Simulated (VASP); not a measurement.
# NaI in VASP: further runs

The runs below take NaI through single point, with PBEsol.

Everything below comes from runs of VASP 6.6.1. Logs are shortened: lines on timing, memory, paths and dates and some standing lists are left out, and cuts for length are marked.

### Step 1. The cell of the first run

The structure is tetragonal, space group P4/nmm (No. 129). Conventional cell: a = 5.639 Å, b = 5.639 Å, c = 3.987 Å, α = 90.00°, β = 90.00°, γ = 90.00°. Within 4.5 Å of Na (site symmetry -4m2) lie 8 I at 3.41 to 3.50 Å and 6 Na at 3.99 Å. Within 4.5 Å of I (site symmetry 4mm) lie 8 Na at 3.41 to 3.50 Å and 6 I at 3.99 Å.

### Step 2. Single point, PBEsol (atoms displaced along a vibrational mode)

Contents of INCAR:

```
ALGO = Normal
EDIFF = 1E-6
ENCUT = 520
GGA = PS
ISIF = 2
ISMEAR = 0
LASPH = True
LCHARG = False
LREAL = False
LWAVE = False
NBANDS = 22
NELM = 60
PREC = Accurate
SIGMA = 0.02
```

Contents of KPOINTS:

```
k-points
0
Gamma
  6 4 4
```

Contents of POSCAR:

```
NaI
1.0
   -3.9873006710      0.0000000000      0.0000000000
    0.0000000000     -3.9873006710     -3.9873006710
    0.0000000000     -3.9873006710      3.9873006710
Na I
2 2
Direct
    0.0000000000      0.5000000000      0.5000000000
    0.0000000000      1.0000000000      1.0000000000
    0.4799363011      0.0000000000      0.5000000000
    0.5200636989      0.5000000000      0.0000000000
```

Potentials or basis: VASP PAW PBE potentials, release 64 (Na_pv, I).

Run with:

```bash
$ cat potpaw_PBE.64/Na_pv/POTCAR potpaw_PBE.64/I/POTCAR > POTCAR
$ mpirun -np 1 vasp_std > vasp.out
```

OUTCAR:

```text
EDIFF = 1E-6
   ENCUT = 520
   GGA = PS
   ISIF = 2
   ISMEAR = 0
   LASPH = True
   LREAL = False
   NELM = 60
   PREC = Accurate

 ion  position               nearest neighbor table
   1  0.000  0.500  0.500-
   2  0.000  0.000  0.000-
   3  0.480  0.000  0.500-
   4  0.520  0.500  0.000-

  LATTYP: Found a simple tetragonal cell.
 ALAT       =     5.6388946862
 C/A-ratio  =     0.7071067812

  Lattice vectors:

 A1 = (   0.0000000000,  -3.9873006710,  -3.9873006710)
 A2 = (   0.0000000000,  -3.9873006710,   3.9873006710)
 A3 = (  -3.9873006710,   0.0000000000,   0.0000000000)

Analysis of symmetry for initial positions (statically):
=====================================================================
 Subroutine PRICEL returns:
 Original cell was already a primitive cell.

 Routine SETGRP: Setting up the symmetry group for a
 simple tetragonal supercell.

 Subroutine GETGRP returns: Found 16 space group operations
 (whereof  8 operations were pure point group operations)
 out of a pool of 16 trial point group operations.

The static configuration has the point symmetry D_2d.
 The point group associated with its full space group is D_4h.

Analysis of symmetry for dynamics (positions and initial velocities):
=====================================================================
 Subroutine PRICEL returns:
 Original cell was already a primitive cell.

 Routine SETGRP: Setting up the symmetry group for a
 simple tetragonal supercell.

 Subroutine GETGRP returns: Found 16 space group operations
 (whereof  8 operations were pure point group operations)
 out of a pool of 16 trial point group operations.

The dynamic configuration has the point symmetry D_2d.
 The point group associated with its full space group is D_4h.

 Subroutine INISYM returns: Found 16 space group operations
 (whereof  8 operations are pure point group operations),
 and found     1 'primitive' translations

----------------------------------------------------------------------------------------

                                     Primitive cell

  volume of cell :     126.7847

  direct lattice vectors                    reciprocal lattice vectors
    -3.987300671  0.000000000  0.000000000    -0.250796236  0.000000000  0.000000000
     0.000000000 -3.987300671 -3.987300671     0.000000000 -0.125398118 -0.125398118
     0.000000000 -3.987300671  3.987300671     0.000000000 -0.125398118  0.125398118

  length of vectors
     3.987300671  5.638894686  5.638894686     0.250796236  0.177339719  0.177339719

  position of ions in fractional coordinates (direct lattice)
     0.000000000  0.500000000  0.500000000
     0.000000000  0.000000000  0.000000000
     0.479936301  0.000000000  0.500000000
     0.520063699  0.500000000  0.000000000

  ion indices of the primitive-cell ions
   primitive index   ion index
                 1           1
                 2           2
                 3           3
                 4           4

----------------------------------------------------------------------------------------

 KPOINTS: k-points

Automatic generation of k-mesh.
 Grid dimensions read from file:
 generate k-points for:    6    4    4

 Generating k-lattice:

  Cartesian coordinates                     Fractional coordinates (reciprocal lattice)
    -0.041799373  0.000000000  0.000000000     0.166666667  0.000000000  0.000000000
     0.000000000 -0.031349529 -0.031349529     0.000000000  0.250000000  0.000000000
     0.000000000 -0.031349529  0.031349529     0.000000000  0.000000000  0.250000000

  Length of vectors
     0.041799373  0.044334930  0.044334930

  Shift w.r.t. Gamma in fractional coordinates (k-lattice)
     0.000000000  0.000000000  0.000000000

 Subroutine IBZKPT returns following result:
 ===========================================

 Found     24 irreducible k-points:

 Following reciprocal coordinates:
            Coordinates               Weight
  0.000000  0.000000  0.000000      1.000000
  0.166667  0.000000  0.000000      2.000000
  0.333333  0.000000  0.000000      2.000000
  0.500000  0.000000  0.000000      1.000000
  0.000000  0.250000  0.000000      4.000000
  0.166667  0.250000  0.000000      8.000000
[... 16 lines left out ...]
  0.333333  0.500000  0.500000      2.000000
  0.500000  0.500000  0.500000      1.000000
   k-points           NKPTS =     24   k-points in BZ     NKDIM =     24   number of bands    NBANDS=     22
   number of dos      NEDOS =    301   number of ions     NIONS =      4
   total plane-waves  NPLWV =  52920
   dimension x,y,z NGX =    30 NGY =   42 NGZ =   42
   dimension x,y,z NGXF=    60 NGYF=   84 NGZF=   84
   ions per type =               2   2
   NGX,Y,Z   is equivalent  to a cutoff of  12.51, 12.38, 12.38 a.u.
   NGXF,Y,Z  is equivalent  to a cutoff of  25.02, 24.76, 24.76 a.u.
 SYSTEM =  unknown system
   PREC   = accura    normal or accurate (medium, high low for compatibility)
   ISTART =      0    job   : 0-new  1-cont  2-samecut
   ICHARG =      2    charge: 1-file 2-atom 10-const
   ISPIN  =      1    spin polarized calculation?
   LNONCOLLINEAR =      F non collinear calculations
   LSORBIT =      F    spin-orbit coupling
   LASPH  =      T    aspherical Exc in radial PAW
   ENCUT  =  520.0 eV  38.22 Ry    6.18 a.u.   7.41 10.48 10.48*2*pi/ulx,y,z
   NELM   =     60;   NELMIN=  2; NELMDL= -5     # of ELM steps
   EDIFF  = 0.1E-05   stopping-criterion for ELM
   LREAL  =      F    real-space projection
   EDIFFG = 0.1E-04   stopping-criterion for IOM
   NSW    =      0    number of steps for IOM
   IBRION =     -1    ionic relax: 0-MD 1-quasi-New 2-CG
   NFREE  =      0    steps in history (QN), initial steepest desc. (CG)
   ISIF   =      2    stress and relaxation
   ISYM   =      2    0-nonsym 1-usesym 2-fastsym
   POTIM  = 0.5000    time-step for ionic-motion
   TEBEG  =    0.0;   TEEND  =   0.0 temperature during run
   PSTRESS=    0.0 pullay stress
   NELECT =      28.0000    total number of electrons
   NUPDOWN=      -1.0000    fix difference up-down
   EMIN   =  10.00;   EMAX   =-10.00  energy-range for DOS
   EFERMI =   0.00;   METHOD = LEGACY
   ISMEAR =     0;   SIGMA  =   0.02  broadening in eV -4-tet -1-fermi 0-gaus
   EFERMI_NEDOS =   21; number of points for ismear=-14 and -15
   IALGO  =     38    algorithm
   IMIX   =      4    mixing-type and parameters
     AMIX     =   0.40;   BMIX     =  1.00
     AMIX_MAG =   1.60;   BMIX_MAG =  1.00
  volume/ion in A,a.u.               =      31.70       213.90
  Fermi-wavevector in a.u.,A,eV,Ry     =   0.989552  1.869982 13.322998  0.979213
  Thomas-Fermi vector in A             =   2.121159
   LORBIT       =      0    0 simple, 1 ext, 2 COOP (PROOUT), +10 PAW based schemes
   GGA     = PS    functional components
   LHFCALC =     F    Hartree Fock is set to
   AEXX    =    0.0000 exact exchange contribution
   IVDW    =     0    specifies the selected vdW correction
   LEPSILON=     F    determine dielectric tensor
   LRPA    =     F    only Hartree local field effects (RPA)
 non-spin polarized calculation
 Gauss-broadening in eV      SIGMA  =   0.02
  energy-cutoff  :      520.00
  volume of cell :      126.78
 maximum number of plane-waves:      3443
 NGX is ok and might be reduce to    30
   NGX = 15   NGY = 21   NGZ = 21

 number of electron      27.9999959 magnetization

 Free energy of the ion-electron system (eV)
  ---------------------------------------------------
  ext. energy  EPLUGINS =         0.00000000
  ---------------------------------------------------
  free energy    TOTEN  =       -10.80123089 eV

  energy without entropy =      -10.80123089  energy(sigma->0) =      -10.80123089

 E-fermi :   2.3253     XC(G=0):  -8.1519

 val. band max:        2.1734719032   @ k =   0.0000   0.0000   0.0000
 cond. band min:       4.4570668927   @ k =   0.0000   0.0000   0.0000
 fundamental gap:      2.2835949895
 Fermi energy:         2.3252733376

 k-point     1 :       0.0000    0.0000    0.0000
  band No.  band energies     occupation
      1     -21.2956      2.00000
      2     -21.2956      2.00000
      3     -21.2877      2.00000
      4     -21.2870      2.00000
      5     -21.2870      2.00000
      6     -21.2859      2.00000
[... 14 lines left out ...]
     21      10.4863      0.00000
     22      11.0699      0.00000

 k-point     2 :       0.1667    0.0000    0.0000
  band No.  band energies     occupation
      1     -21.2953      2.00000
      2     -21.2953      2.00000
      3     -21.2902      2.00000
      4     -21.2882      2.00000
      5     -21.2868      2.00000
      6     -21.2868      2.00000
[... 14 lines left out ...]
     21      10.4246      0.00000
     22      11.8071      0.00000

 k-point     3 :       0.3333    0.0000    0.0000
  band No.  band energies     occupation
      1     -21.2954      2.00000
      2     -21.2946      2.00000
      3     -21.2946      2.00000
      4     -21.2927      2.00000
      5     -21.2863      2.00000
      6     -21.2863      2.00000
[... 14 lines left out ...]
     21       9.8331      0.00000
     22      10.5971      0.00000

 k-point     4 :       0.5000    0.0000    0.0000
  band No.  band energies     occupation
      1     -21.2979      2.00000
      2     -21.2949      2.00000
      3     -21.2943      2.00000
      4     -21.2943      2.00000
      5     -21.2861      2.00000
      6     -21.2861      2.00000
[... 14 lines left out ...]
     21       9.1162      0.00000
     22      10.0688      0.00000

 k-point     5 :       0.0000    0.2500    0.0000
  band No.  band energies     occupation
      1     -21.2945      2.00000
      2     -21.2943      2.00000
      3     -21.2885      2.00000
      4     -21.2883      2.00000
      5     -21.2874      2.00000
      6     -21.2862      2.00000
[... 14 lines left out ...]
     21      10.9637      0.00000
     22      11.0217      0.00000

 k-point     6 :       0.1667    0.2500    0.0000
  band No.  band energies     occupation
      1     -21.2942      2.00000
      2     -21.2940      2.00000
      3     -21.2899      2.00000
      4     -21.2884      2.00000
      5     -21.2882      2.00000
      6     -21.2880      2.00000
[... 14 lines left out ...]
     21      10.2773      0.00000
     22      10.7851      0.00000

 k-point     7 :       0.3333    0.2500    0.0000
  band No.  band energies     occupation
      1     -21.2949      2.00000
      2     -21.2936      2.00000
      3     -21.2934      2.00000
      4     -21.2930      2.00000
      5     -21.2877      2.00000
      6     -21.2875      2.00000
[... 324 lines left out ...]
      6     -21.2867      2.00000
[... 14 lines left out ...]
     21      10.1003      0.00000
     22      10.1003      0.00000

 k-point    21 :       0.0000    0.5000    0.5000
  band No.  band energies     occupation
      1     -21.2973      2.00000
      2     -21.2973      2.00000
      3     -21.2867      2.00000
      4     -21.2867      2.00000
      5     -21.2861      2.00000
      6     -21.2861      2.00000
[... 14 lines left out ...]
     21      10.0852      0.00000
     22      10.0953      0.00000

 k-point    22 :       0.1667    0.5000    0.5000
  band No.  band energies     occupation
      1     -21.2969      2.00000
      2     -21.2969      2.00000
      3     -21.2891      2.00000
      4     -21.2891      2.00000
      5     -21.2859      2.00000
      6     -21.2859      2.00000
[... 14 lines left out ...]
     21       9.9068      0.00000
     22       9.9068      0.00000

 k-point    23 :       0.3333    0.5000    0.5000
  band No.  band energies     occupation
      1     -21.2960      2.00000
      2     -21.2960      2.00000
      3     -21.2938      2.00000
      4     -21.2938      2.00000
      5     -21.2855      2.00000
      6     -21.2855      2.00000
[... 14 lines left out ...]
     21      10.7118      0.00000
     22      10.7118      0.00000

 k-point    24 :       0.5000    0.5000    0.5000
  band No.  band energies     occupation
      1     -21.2962      2.00000
      2     -21.2962      2.00000
      3     -21.2956      2.00000
      4     -21.2956      2.00000
      5     -21.2853      2.00000
      6     -21.2853      2.00000
[... 14 lines left out ...]
     21      10.4752      0.00000
     22      10.4752      0.00000

------------------------ aborting loop because EDIFF is reached ----------------------------------------

  FORCE on cell =-STRESS in cart. coord.  units (eV):
  Direction    XX          YY          ZZ          XY          YZ          ZX
  --------------------------------------------------------------------------------------
  -------------------------------------------------------------------------------------
  Total        0.0981408      0.0045154      0.0045154      0.0000000      0.0000000      0.0000000
  in kB        1.2402044      0.0570608      0.0570608      0.0000000      0.0000000      0.0000000
  external PRESSURE =       0.4514420 kB  Pullay stress =       0.0000000 kB

 VOLUME and BASIS-vectors are now :
 -----------------------------------------------------------------------------
  energy-cutoff  :      520.00
  volume of cell :      126.78
      direct lattice vectors                 reciprocal lattice vectors
    -3.987300671  0.000000000  0.000000000    -0.250796236  0.000000000  0.000000000
     0.000000000 -3.987300671 -3.987300671     0.000000000 -0.125398118 -0.125398118
     0.000000000 -3.987300671  3.987300671     0.000000000 -0.125398118  0.125398118

 POSITION                                       TOTAL-FORCE (eV/Angst)
 -----------------------------------------------------------------------------------
      0.00000     -3.98730      0.00000         0.000000     -0.000000     -0.000000
      0.00000      0.00000      0.00000         0.000000     -0.000000     -0.000000
     -1.91365     -1.99365      1.99365         0.091610      0.000000      0.000000
     -2.07365     -1.99365     -1.99365        -0.091610     -0.000000     -0.000000
 -----------------------------------------------------------------------------------
    total drift:                               -0.000000     -0.000000      0.000000

  FREE ENERGIE OF THE ION-ELECTRON SYSTEM (eV)
  ---------------------------------------------------
  free  energy   TOTEN  =       -10.8012308854 eV

  energy  without entropy=      -10.8012308854  energy(sigma->0) =      -10.80123089
```

It took 40 s on 1 thread of Intel Xeon Platinum 8488C (Sapphire Rapids), shared host; peak memory 0.24 GiB.

What came out:

| Quantity | Value |
| --- | --- |
| Free energy | -10.8012 eV |
| Pressure | 0.0 GPa |
| Largest force | 0.092 eV/Å |
| Band gap on the k mesh | 2.28 eV |

Forces on the atoms (eV/Å):
```
Na   0.000  0.000  0.000
Na   0.000  0.000  0.000
I    0.092  0.000  0.000
I   -0.092  0.000  0.000
```

Caveat: the cell differs from its parent crystal (atoms displaced along a vibrational mode); the PAW data sets were made with another functional, which shifts forces and pressure a little; spin-orbit coupling is left out, which moves the levels of the heavy elements. A k mesh can miss the band edges.

### Step 3. Single point, PBEsol (atoms displaced along a vibrational mode)

Contents of INCAR:

```
PREC = Accurate
ENCUT = 520
EDIFF = 1E-6
ISMEAR = 0
SIGMA = 0.02
LREAL = F
LASPH = T
NELM = 100
ALGO = Normal
ISIF = 2
LWAVE = F
LCHARG = F
GGA = PS
NBANDS = 38
```

Contents of KPOINTS:

```
Automatic mesh
0
Gamma
  6 4 4
```

Contents of POSCAR:

```
NaI
1.0
   -3.9873006710      0.0000000000      0.0000000000
    0.0000000000      0.0000000000     -7.9746013419
    0.0000000000     -7.9746013419     -3.9873006710
Na I
4 4
Direct
    0.0000000000      0.7500000000      0.5000000000
    0.0000000000      0.2500000000      0.5000000000
    0.0000000000      0.5000000000      1.0000000000
    0.0000000000      1.0000000000      1.0000000000
    0.5200636989      0.6250000000      0.2500000000
    0.4799363011      0.1250000000      0.2500000000
    0.4799363011      0.3750000000      0.7500000000
    0.5200636989      0.8750000000      0.7500000000
```

Potentials or basis: VASP PAW PBE potentials, release 64 (Na_pv, I).

Run with:

```bash
$ cat potpaw_PBE.64/Na_pv/POTCAR potpaw_PBE.64/I/POTCAR > POTCAR
$ mpirun -np 1 vasp_std > vasp.out
```

Wall time 4.3 min (1 thread of Intel Xeon Platinum 8488C (Sapphire Rapids), shared host); peak memory 0.46 GiB.

The run converged. Its results:

* Free energy: -21.5982 eV
* Pressure: 0.0 GPa
* Largest force: 0.061 eV/Å
* Band gap on the k mesh: 2.28 eV

Forces on the atoms (eV/Å):
```
Na   0.000  0.000  0.000
Na   0.000  0.000  0.000
Na   0.000  0.000  0.000
Na   0.000  0.000  0.000
I   -0.061 -0.004  0.000
I    0.061 -0.004  0.000
I    0.061  0.004  0.000
I   -0.061  0.004  0.000
```

Stress tensor (GPa, compression positive):
```
0.10 0.00 0.00
0.00 0.02 0.00
0.00 0.00 0.00
```

Levels at points of the mesh, in eV from the valence-band top:
| k point | band 26 | band 27 | band 28 | band 29 | band 30 | band 31 |
| --- | --- | --- | --- | --- | --- | --- |
| (0.00, 0.00, 0.00) | -0.34 | -0.19 | -0.18 | 2.28 | 4.09 | 4.09 |
| (0.50, 0.00, 0.00) | -0.37 | -0.35 | -0.02 | 2.68 | 3.20 | 3.21 |
| (0.00, 0.50, 0.00) | -0.48 | -0.23 | -0.23 | 3.91 | 3.91 | 4.34 |
| (0.50, 0.50, 0.00) | -1.37 | -0.65 | -0.65 | 3.52 | 3.52 | 4.17 |
| (0.00, 0.00, 0.50) | -0.35 | -0.35 | 0.00 | 2.66 | 3.48 | 3.48 |
| (0.50, 0.00, 0.50) | -0.21 | -0.19 | 0.00 | 2.70 | 4.01 | 4.02 |

Caveat: the cell differs from its parent crystal (atoms displaced along a vibrational mode); the PAW data sets were made with another functional, which shifts forces and pressure a little; spin-orbit coupling is left out, which moves the levels of the heavy elements. A k mesh can miss the band edges.
